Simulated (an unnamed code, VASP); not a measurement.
## H24C176N (C(110) slab, H on the bottom face, stepped): VASP beside the unnamed code

Aim: how closely do two programs agree when they are given the same cell, functional and k mesh? Of the first pair: The structure shown is the start of the unnamed-code relaxation below; VASP solves that cell, so the two are compared at the walk's first step.

Program: the unnamed code. Level of theory: plane waves, with VASP 6.6.1 beside it; PBE with D3(BJ). Results are calculated unless marked as measured.

### 1. The structure

The cell holds 201 atoms: 176 C, 1 N and 24 H. Cell: a = 10.089 Å, b = 10.701 Å, c = 19.718 Å, α = 90.0°, β = 90.0°, γ = 90.0°. It derives from C (diamond-structure). As first built, before any earlier steps moved the atoms or strained the cell (in the runner's words): diamond-structure C (a = 3.567 A), (110) slab of 8 atomic planes, 4 x 3 surface cells, H on the broken bonds of the bottom face; the top repeat layer removed from half of the cell (two steps); displaced by a Gaussian of 0.02 A. Vacuum lies along c. Nearest the centre at fractional (0.249, 0.441, 0.680): N177 at 0.00 Å, C73 at 1.46 Å, C115 at 1.51 Å, C72 at 1.51 Å, C70 at 1.69 Å, C59 at 2.28 Å, C30 at 2.28 Å, C116 at 2.40 Å.

### 2. The unnamed code: relaxation, PBE with D3(BJ)

The unnamed code runs on its default PAW (the set named soft_2) files.

The two programs are compared at the cell with which this relaxation starts, whose forces are those of its first step.

input.yaml reads:

```yaml
crystal:
  lattice:
    - [10.089, 0.0, 0.0]
    - [0.0, 10.701, 0.0]
    - [0.0, 0.0, 19.71786]
  atoms:
    - { symbol: C, position: [0.87196, 0.17091, 0.29943] }
    - { symbol: C, position: [0.00066, 0.08152, 0.29845] }
    - { symbol: C, position: [0.99986, 0.00074, 0.3615] }
    - { symbol: C, position: [0.87519, 0.25202, 0.36223] }
    - { symbol: C, position: [0.87451, 0.16757, 0.42609] }
    - { symbol: C, position: [0.99934, 0.0848, 0.42528] }
    - { symbol: C, position: [0.99955, 0.0013, 0.48915] }
    - { symbol: C, position: [0.87454, 0.25068, 0.49062] }
    - { symbol: C, position: [0.87509, 0.16549, 0.55487] }
    - { symbol: C, position: [0.99985, 0.08506, 0.55298] }
    - { symbol: C, position: [0.00284, 0.0012, 0.61623] }
    - { symbol: C, position: [0.87887, 0.24839, 0.62213] }
    - { symbol: C, position: [0.8787, 0.14907, 0.679] }
    - { symbol: C, position: [0.01458, 0.07943, 0.68166] }
    - { symbol: C, position: [0.12383, 0.1692, 0.29813] }
    - { symbol: C, position: [0.25214, 0.08503, 0.29974] }
    - { symbol: C, position: [0.25022, 0.00113, 0.36155] }
    - { symbol: C, position: [0.1247, 0.25326, 0.36122] }
    - { symbol: C, position: [0.12447, 0.16862, 0.42465] }
    - { symbol: C, position: [0.24985, 0.08506, 0.4247] }
    - { symbol: C, position: [0.24989, 0.00196, 0.48777] }
    - { symbol: C, position: [0.12467, 0.25218, 0.48808] }
    - { symbol: C, position: [0.12536, 0.16945, 0.5513] }
    - { symbol: C, position: [0.25004, 0.08723, 0.55051] }
    - { symbol: C, position: [0.25042, 0.00814, 0.61333] }
    - { symbol: C, position: [0.12643, 0.25562, 0.61353] }
    - { symbol: C, position: [0.12307, 0.17922, 0.67952] }
    - { symbol: C, position: [0.25119, 0.1072, 0.6799] }
    - { symbol: C, position: [0.24945, 0.00758, 0.73015] }
    - { symbol: C, position: [0.12121, 0.28892, 0.72846] }
[... 42 lines left out ...]
    - { symbol: "N", position: [0.24947, 0.44064, 0.6801] }
[... 96 lines left out ...]
    - { symbol: C, position: [0.75006, 0.66667, 0.49053] }
    - { symbol: C, position: [0.6255, 0.91722, 0.49057] }
    - { symbol: C, position: [0.62502, 0.83214, 0.55484] }
    - { symbol: C, position: [0.74987, 0.74856, 0.55549] }
    - { symbol: C, position: [0.74969, 0.65718, 0.62322] }
    - { symbol: C, position: [0.62138, 0.91507, 0.62203] }
    - { symbol: C, position: [0.62168, 0.81589, 0.67892] }
    - { symbol: C, position: [0.74983, 0.7559, 0.67755] }
    - { symbol: H, position: [0.87351, 0.22262, 0.2541] }
    - { symbol: H, position: [0.00274, 0.02634, 0.2536] }
    - { symbol: H, position: [0.12151, 0.2256, 0.25277] }
    - { symbol: H, position: [0.25425, 0.02697, 0.2527] }
    - { symbol: H, position: [0.87621, 0.55895, 0.25271] }
    - { symbol: H, position: [0.9973, 0.36039, 0.25263] }
    - { symbol: H, position: [0.37429, 0.2256, 0.25217] }
    - { symbol: H, position: [0.50362, 0.0232, 0.25294] }
    - { symbol: H, position: [0.12158, 0.55817, 0.25246] }
    - { symbol: H, position: [0.25027, 0.35799, 0.25522] }
    - { symbol: H, position: [0.87624, 0.89166, 0.25358] }
    - { symbol: H, position: [0.00078, 0.69137, 0.25361] }
    - { symbol: H, position: [0.62397, 0.22529, 0.2525] }
    - { symbol: H, position: [0.74884, 0.02714, 0.2549] }
    - { symbol: H, position: [0.37699, 0.56202, 0.2537] }
    - { symbol: H, position: [0.49927, 0.3574, 0.25477] }
    - { symbol: H, position: [0.12735, 0.89309, 0.25089] }
    - { symbol: H, position: [0.25066, 0.69458, 0.25214] }
    - { symbol: H, position: [0.62267, 0.56018, 0.2534] }
    - { symbol: H, position: [0.74932, 0.35891, 0.25302] }
    - { symbol: H, position: [0.37588, 0.89258, 0.25126] }
    - { symbol: H, position: [0.50048, 0.69209, 0.25327] }
    - { symbol: H, position: [0.62699, 0.8922, 0.25336] }
    - { symbol: H, position: [0.74957, 0.6925, 0.25478] }
kpoints:
  mp_grid: { grid: [1, 1, 1] }
hamiltonian:
  xc: pbe
  dispersion: d3bj
scf:
  occupations: { method: fermi_dirac, width: 0.05 }
output:
  forces: true
  eigenvalues: true
relax:
  f_tol: 0.05
  max_steps: 90
  constraints:
    - { sites: [0, 1, 14, 15, 30, 31, 32, 44, 45, 46, 47, 59, 60, 61, 62, 75, 76, 78, 89, 90, 91, 92, 103, 104, 105, 118, 119, 120, 134, 135, 136, 148, 149, 163, 164, 165, 177, 178, 179, 180, 181, 182, 183, 184, 185, 186, 187, 188, 189, 190, 191, 192, 193, 194, 195, 196, 197, 198, 199, 200], fix: xyz }
```

On the command line:

```sh
$ dft run input.yaml --threads 8 --pin off --max-ram 15872MiB --backend cpu --events-out ev --progress --plain --runs-dir out
```

Numbers of over 12 decimals in the logs are rounded to 6 here.

The log of the run:

```text
Engine: dft, aarch64-unknown-linux-gnu
Pseudopotentials: kind: paw
Pseudopotential: C, paw, valence charge 4, recommended cutoff 420 eV (normal), C.paw
Pseudopotential: N, paw, valence charge 5, recommended cutoff 420 eV (normal), N.paw
Pseudopotential: H, paw, valence charge 1, recommended cutoff 420 eV (normal), H.paw
Functional definition: PBE
  parameter kappa = 0.804
  parameter beta = 0.066725
  exchange = pbe_x(kappa = kappa, mu = beta*pi^2/3)
  correlation = pbe_c(beta = beta)
Crystal: 201 atoms, lattice volume = 2128.787 Å³
Basis set: ecut = 420 eV, 41567 PW (Γ), exchange–correlation on 144×144×270 points (8 copies of the dense FFT grid, shifted against one another)
Bands: 568, of which v1, the nominal top of the filled ones, is band 367 counted from 1 (366 counted from 0)
Symmetry: 1 space group operations
Space group: P1 (ITA 1), of the structure as read, at distance tolerance 1.3e-4 Å
k-points: 1
Non-local potential: C, projectors of the file, l = 0: 2, l = 1: 2, l = 2: 1
Non-local potential: N, projectors of the file, l = 0: 2, l = 1: 2, l = 2: 1
Non-local potential: H, projectors of the file, l = 0: 2, l = 1: 1
PAW form: soft (Blöchl's): semilocal exchange-correlation on the pseudo side does not see the compensation charge
PAW one-centre angular grid: C, 110 points (default); XC on 64 Gauss nodes
PAW one-centre angular grid: N, 110 points (default); XC on 64 Gauss nodes
PAW one-centre angular grid: H, 110 points (default); XC on 64 Gauss nodes
Initial density: superposition of atomic densities (neutral atoms: chi_scale 0, normalization atom), corrected by the library's trained network
Initial wavefunctions: pseudopotential atomic-orbital guess
Functional: x = pbe(κ = 0.804, μ = 0.219515), c = pbe(β = 0.066725)
SCF iter   1: F=—  HF=-44899.215290 eV  |F-HF|=—  |Δ(HF+E_count)|=         —  Δρ=1.14e-2  dr2=1.40e1  ethr=1.77e-3  ⟨swp⟩=7.0  Hψ=2966  notcnv=0  defer=163
preconditioner: auto → LDOS  [metal: Δε(μ)=0.140 eV  Ē_g=15.993 eV  σ=0.050 eV  W_gap=0.49  n_scr=426 (ndim 8)  ℏωp=21.8 eV  f_vac=0.426  D(μ)=20.30/eV (n_scr^D=76)  β→1.0]
SCF iter   2: F=—  HF=-44898.861706 eV  |F-HF|=—  |Δ(HF+E_count)|=   3.54e-1  Δρ=1.44e-2  dr2=7.53e0  ethr=1.77e-3  ⟨swp⟩=3.0  Hψ=768  notcnv=0  defer=189
SCF iter   3: F=—  HF=-44897.782741 eV  |F-HF|=—  |Δ(HF+E_count)|=    1.08e0  Δρ=3.74e-3  dr2=7.02e-1  ethr=1.03e-3  ⟨swp⟩=2.0  Hψ=756  notcnv=0  defer=192
SCF iter   4: F=—  HF=-44897.733280 eV  |F-HF|=—  |Δ(HF+E_count)|=   4.95e-2  Δρ=2.35e-3  dr2=2.67e-1  ethr=9.58e-5  ⟨swp⟩=3.0  Hψ=664  notcnv=0  defer=192
SCF iter   5: F=—  HF=-44897.699421 eV  |F-HF|=—  |Δ(HF+E_count)|=   3.39e-2  Δρ=1.76e-3  dr2=1.63e-1  ethr=3.64e-5  ⟨swp⟩=2.0  Hψ=665  notcnv=0  defer=192
SCF iter   6: F=—  HF=-44897.681658 eV  |F-HF|=—  |Δ(HF+E_count)|=   1.78e-2  Δρ=9.94e-4  dr2=3.11e-2  ethr=2.23e-5  ⟨swp⟩=2.0  Hψ=669  notcnv=0  defer=192
SCF iter   7: F=—  HF=-44897.683501 eV  |F-HF|=—  |Δ(HF+E_count)|=   1.84e-3  Δρ=4.31e-4  dr2=4.60e-3  ethr=4.24e-6  ⟨swp⟩=2.0  Hψ=716  notcnv=0  defer=192
SCF iter   8: F=—  HF=-44897.683572 eV  |F-HF|=—  |Δ(HF+E_count)|=   7.14e-5  Δρ=1.87e-4  dr2=1.33e-3  ethr=6.27e-7  ⟨swp⟩=3.0  Hψ=988  notcnv=0  defer=192
SCF iter   9: F=—  HF=-44897.683612 eV  |F-HF|=—  |Δ(HF+E_count)|=   3.92e-5  Δρ=8.58e-5  dr2=2.33e-4  ethr=1.82e-7  ⟨swp⟩=2.0  Hψ=588  notcnv=0  defer=192
SCF iter  10: F=—  HF=-44897.683620 eV  |F-HF|=—  |Δ(HF+E_count)|=   8.61e-6  Δρ=4.75e-5  dr2=6.54e-5  ethr=3.18e-8  ⟨swp⟩=3.0  Hψ=711  notcnv=0  defer=192
SCF iter  11: F=-44897.683616 eV  HF=-44897.683622 eV  |F-HF|=6.78e-6  |Δ(HF+E_count)|=   2.23e-6  Δρ=2.43e-5  dr2=1.96e-5  ethr=8.53e-9  ⟨swp⟩=25.0  Hψ=5058  notcnv=0
SCF 1 converged in 11 iterations: F = -44897.683616 eV  dr2 = 1.96e-5
  greatest PAW one-centre occupation: 0.788 electrons in one spin orbital (limit 2), on the N atom at site 72 (counted from 0), in its partial waves of l = 0
relax step   1: F+E_penalty+E_count = -44897.68361557 eV  Δ(F+E_penalty+E_count) = +0.000e0 eV  max|allowed force component| = 1.068e0 eV/Å  Δτ_max = 0.0000 Å  (11 SCF iters, dr2 threshold 6.25e-5 eV, accepted)
Initial density: handed on by an earlier stage of this run
Initial wavefunctions: those handed on with the density
iter 1 solved again at ethr=1.01e-5 eV; its pass at ethr=3.10e-3 eV (dr2=7.42e-2 eV) is discarded
SCF iter   1: F=—  HF=-44897.794598 eV  |F-HF|=—  |Δ(HF+E_count)|=         —  Δρ=2.07e-3  dr2=7.26e-2  ethr=1.01e-5  ⟨swp⟩=3.0  Hψ=1629  notcnv=0  defer=192
preconditioner: auto → LDOS  [insulator: Δε(μ)=0.314 eV  Ē_g=15.972 eV  σ=0.050 eV  W_gap=0.51  n_scr=426 (ndim 8)  ℏωp=21.8 eV  f_vac=0.429  D(μ)=10.79/eV (n_scr^D=38)  ε∞_Penn≈2.9  β→1.0]
SCF iter   2: F=—  HF=-44897.802193 eV  |F-HF|=—  |Δ(HF+E_count)|=   7.59e-3  Δρ=1.92e-3  dr2=1.23e-1  ethr=9.91e-6  ⟨swp⟩=3.0  Hψ=764  notcnv=0  defer=192
[...]
- { symbol: C, position: [0.878253, 0.815506, 0.679741] }
    - { symbol: C, position: [0.015412, 0.745597, 0.682035] }
    - { symbol: C, position: [0.6245, 0.166570, 0.296890] }
    - { symbol: C, position: [0.74995, 0.081840, 0.298820] }
    - { symbol: C, position: [0.74733, 0.00182, 0.362050] }
    - { symbol: C, position: [0.6245, 0.25176, 0.361570] }
    - { symbol: C, position: [0.624720, 0.167776, 0.425942] }
    - { symbol: C, position: [0.749163, 0.084619, 0.426338] }
    - { symbol: C, position: [0.749789, 0.00010444, 0.490983] }
    - { symbol: C, position: [0.625326, 0.250703, 0.490601] }
    - { symbol: C, position: [0.625037, 0.165806, 0.555001] }
    - { symbol: C, position: [0.749927, 0.081861, 0.555952] }
    - { symbol: C, position: [0.749982, 0.990484, 0.624068] }
    - { symbol: C, position: [0.621069, 0.248248, 0.622274] }
    - { symbol: C, position: [0.621723, 0.149532, 0.679540] }
    - { symbol: C, position: [0.750031, 0.089721, 0.678227] }
    - { symbol: C, position: [0.37227, 0.50115, 0.299010] }
    - { symbol: C, position: [0.498600, 0.416280, 0.299800] }
    - { symbol: C, position: [0.49842, 0.334380, 0.361020] }
    - { symbol: C, position: [0.375469, 0.584600, 0.361821] }
    - { symbol: C, position: [0.375797, 0.501601, 0.425306] }
    - { symbol: C, position: [0.500361, 0.417671, 0.425446] }
    - { symbol: C, position: [0.500524, 0.334533, 0.489170] }
    - { symbol: C, position: [0.375545, 0.585623, 0.488317] }
[...]
- { symbol: C, position: [0.750082, 0.666745, 0.490812] }
    - { symbol: C, position: [0.625596, 0.917046, 0.490780] }
    - { symbol: C, position: [0.625100, 0.832173, 0.555283] }
    - { symbol: C, position: [0.750005, 0.748287, 0.555993] }
    - { symbol: C, position: [0.750014, 0.656462, 0.624345] }
    - { symbol: C, position: [0.621149, 0.914689, 0.622574] }
    - { symbol: C, position: [0.621696, 0.815457, 0.679767] }
    - { symbol: C, position: [0.749984, 0.755657, 0.678363] }
    - { symbol: H, position: [0.87351, 0.222620, 0.254100] }
    - { symbol: H, position: [0.00274, 0.026340, 0.253600] }
    - { symbol: H, position: [0.12151, 0.225600, 0.25277] }
    - { symbol: H, position: [0.25425, 0.026970, 0.252700] }
    - { symbol: H, position: [0.87621, 0.55895, 0.252710] }
    - { symbol: H, position: [0.9973, 0.360390, 0.252630] }
    - { symbol: H, position: [0.37429, 0.225600, 0.252170] }
    - { symbol: H, position: [0.50362, 0.023200, 0.252940] }
    - { symbol: H, position: [0.121580, 0.558170, 0.252460] }
    - { symbol: H, position: [0.25027, 0.357990, 0.25522] }
    - { symbol: H, position: [0.876240, 0.89166, 0.25358] }
    - { symbol: H, position: [0.00078, 0.691370, 0.253610] }
    - { symbol: H, position: [0.62397, 0.225290, 0.252500] }
    - { symbol: H, position: [0.74884, 0.027140, 0.2549] }
    - { symbol: H, position: [0.376990, 0.562020, 0.2537] }
    - { symbol: H, position: [0.49927, 0.357400, 0.25477] }
    - { symbol: H, position: [0.12735, 0.893090, 0.250890] }
    - { symbol: H, position: [0.25066, 0.69458, 0.25214] }
    - { symbol: H, position: [0.622670, 0.56018, 0.2534] }
    - { symbol: H, position: [0.74932, 0.358910, 0.253020] }
    - { symbol: H, position: [0.37588, 0.892580, 0.251260] }
    - { symbol: H, position: [0.50048, 0.69209, 0.25327] }
    - { symbol: H, position: [0.62699, 0.892200, 0.253360] }
    - { symbol: H, position: [0.74957, 0.692500, 0.254780] }
```

Run time: 3.6 min. Hardware: 8 threads of Arm Neoverse V1, shared host; peak memory 3.2 GiB.

The column dr2 measures how far the density is from self-consistency, as an energy; F and HF (Harris–Foulkes) agree once it is small.

### 3. VASP: single point, PBE with D3(BJ), start cell, pair 1

The same cell, functional, mesh and smearing now go to VASP, with its own data sets.

Lines of VASP's logs that name or quote its potential files are left out.

INCAR reads:

```
SYSTEM = H24C176N
PREC = Accurate
ENCUT = 520
EDIFF = 1E-06
NELM = 120
ISMEAR = -1
SIGMA = 0.05
LREAL = Auto
ALGO = Normal
GGA = PE
IVDW = 12
NBANDS = 507
LORBIT = 11
LWAVE = .FALSE.
LCHARG = .FALSE.
ISIF = 2
LASPH = .TRUE.
GGA_COMPAT = .FALSE.
```

POSCAR reads:

```
H24C176N
1.0
   10.0890000000      0.0000000000      0.0000000000
    0.0000000000     10.7010000000      0.0000000000
    0.0000000000      0.0000000000     19.7178600000
C N H
176 1 24
Direct
    0.8719595599      0.1709092608      0.2994290455
    0.0006640896      0.0815157462      0.2984502375
[... 9 atom lines left out ...]
    0.8788680741      0.2483880011      0.6221314078
[... 9 atom lines left out ...]
    0.1246704331      0.2521820391      0.4880803495
    0.1253642581      0.1694514531      0.5513022204
[... 2 atom lines left out ...]
    0.1264347309      0.2556209700      0.6135300687
    0.1230746357      0.1792168956      0.6795210028
    0.2511943701      0.1071955892      0.6799013686
[... 1 atom line left out ...]
    0.1212112201      0.2889169237      0.7284614050
[... 9 atom lines left out ...]
    0.9997522054      0.4183253902      0.5530975471
    0.0025374170      0.3344640688      0.6166389253
    0.8783130142      0.5822913746      0.6218220436
    0.8774804242      0.4833193160      0.6785421947
    0.0115967886      0.4149331838      0.6809816075
[... 8 atom lines left out ...]
    0.3746952126      0.1691991403      0.5510993587
[... 2 atom lines left out ...]
    0.3738229755      0.2553406224      0.6130989874
    0.3794330459      0.1796280721      0.6793485703
[... 1 atom line left out ...]
    0.3856179998      0.2932342772      0.7266407206
[... 6 atom lines left out ...]
    0.2500842502      0.3352864218      0.4879383463
    0.1248686688      0.5856181665      0.4883491413
    0.1253444345      0.5026913373      0.5513985798
    0.2499950441      0.4205494814      0.5506581343
    0.2499256616      0.3415288291      0.6134590671
    0.1261671127      0.5888328194      0.6133677793
    0.1211418376      0.5128773012      0.6796376483
    0.2520963426      0.3407438557      0.7302516602
    0.1169491525      0.6253714606      0.7273203076
[... 10 atom lines left out ...]
    0.0024680345      0.6679282310      0.6162788457
[... 2 atom lines left out ...]
    0.0133709981      0.7465283618      0.6814279034
[... 11 atom lines left out ...]
    0.6215383090      0.2487617980      0.6217713281
[... 9 atom lines left out ...]
    0.3755178908      0.5854406130      0.4883187121
    0.3746357419      0.5026726474      0.5513580074
    0.5001982357      0.4183440800      0.5529504723
    0.4973634652      0.3345014485      0.6160810554
    0.3735057984      0.5887580600      0.6133779224
    0.3776191892      0.5129333707      0.6794601443
    0.4854594112      0.4123166059      0.6816814806
    0.3822876400      0.6251471825      0.7273304507
[... 9 atom lines left out ...]
    0.2500446030      0.7540136436      0.5506175619
    0.2497868966      0.6749182319      0.6134184947
[... 2 atom lines left out ...]
    0.2495688373      0.7740398094      0.6798912255
    0.2495787491      0.6744603308      0.7301603724
[... 12 atom lines left out ...]
    0.6210427198      0.5816091954      0.6220502631
    0.6214788383      0.4822726848      0.6790189199
[... 11 atom lines left out ...]
    0.4972247002      0.6677039529      0.6163904197
[... 2 atom lines left out ...]
    0.4861334126      0.7463975329      0.6815699067
[... 15 atom lines left out ...]
    0.2494697195      0.4406410616      0.6800991588
[... 23 atom lines left out ...]
    0.7495688373      0.6924960284      0.2547791697
```

KPOINTS reads:

```
Automatic mesh
0
Gamma
1 1 1
0 0 0
```

The projector-augmented-wave data sets are C, N and H (PBE family, release 64).

On the command line:

```sh
$ export OMP_NUM_THREADS=3
$ mpirun -np 1 vasp_gam
```

The log of the run:

```text
[banner, memory and clock lines left out]
running    1 mpi-ranks, on    1 nodes
[...]
Offloading initialized ...    1 GPUs detected
[...]
LDA part: xc-table for (Slater+PW92), standard interpolation
 POSCAR, INCAR and KPOINTS ok, starting setup
[...]
entering main loop
       N       E                     dE             d eps       ncg     rms          rms(c)
DAV:   1     0.675317945906E+04    0.67532E+04   -0.40284E+05  1038   0.139E+03
DAV:   2    -0.948606888479E+03   -0.77018E+04   -0.73140E+04  1385   0.344E+02
DAV:   3    -0.169663926049E+04   -0.74803E+03   -0.73702E+03  1300   0.108E+02
DAV:   4    -0.172227535246E+04   -0.25636E+02   -0.25519E+02  1348   0.215E+01
[...]
DAV:  29    -0.165074542913E+04   -0.33303E-05   -0.35420E-07   852   0.737E-04    0.562E-04
DAV:  30    -0.165074543143E+04   -0.22992E-05   -0.13307E-07   860   0.457E-04    0.240E-04
DAV:  31    -0.165074543238E+04   -0.95027E-06   -0.74664E-08   836   0.348E-04
   1 F= -.16806390E+04 E0= -.16805995E+04  d E =-.790313E-01
```

OUTCAR, selected parts (step 3):

```text
  FREE ENERGIE OF THE ION-ELECTRON SYSTEM (eV)
  ---------------------------------------------------
  free  energy   TOTEN  =     -1680.6389917375 eV

  energy  without entropy=    -1680.5599604370  energy(sigma->0) =    -1680.59947609
```

This run has no spin polarisation. Its electron count is odd, so without a moment it is a metal by construction.

### 4. Differences

Known differences besides the potentials themselves: the cutoff is 420 eV in the unnamed code and 520 eV in VASP (PREC = Accurate, projectors in real space). Total energies have different zeros and are not compared.

Forces on 10 of the 201 atoms, those with the largest forces and the largest differences (eV/Å; atoms numbered as in POSCAR):

```csv
atom,"unnamed code x, y, z","VASP x, y, z"
C1,"1.180, -3.833, 0.751","1.190, -3.843, 0.735"
C2,"-0.518, 3.249, 0.973","-0.530, 3.253, 0.968"
C59,"0.105, 0.607, 0.090","0.155, 0.609, 0.107"
C60,"-2.253, 1.324, 0.502","-2.274, 1.331, 0.501"
C74,"0.083, 0.151, 0.397","0.032, 0.151, 0.418"
C75,"1.288, -1.058, -1.932","1.297, -1.059, -1.926"
C90,"-0.514, 3.384, 1.324","-0.509, 3.374, 1.316"
C149,"-0.838, 2.327, 0.682","-0.855, 2.323, 0.670"
C162,"0.082, 0.157, 0.038","0.127, 0.159, 0.065"
C164,"-0.756, 2.430, 1.548","-0.768, 2.432, 1.527"
```

The forces differ by 11 meV/Å r.m.s., which is 2.1 % of the r.m.s. force of 0.512 eV/Å (both taken over all components). Where the cell holds vacuum, a pressure given here is an average over it and none of the material.

### 5. The unnamed code: relaxation, PBE with D3(BJ)

This run makes the geometry at which the two programs are then compared.

The structure compared here is the end of the unnamed-code relaxation.

This is the run of step 2 again, met here at its other cell.

(Part 1 of 2 ends here.)

[Lines on the potential files, build, host, timing and source positions are cut from VASP's logs without a mark.]

[Logs are printed without paths, hosts, clocks, repeated set-up lines and the standing remarks that a program may print on its own settings, such as how far it seeks lower states.]

[Hosts, paths, dates, database ids (printed as entryN), source tags and the programs' standing remarks are cut or masked in the printed files.]

[VASP runs that did not converge can be left out without a line of their own.]
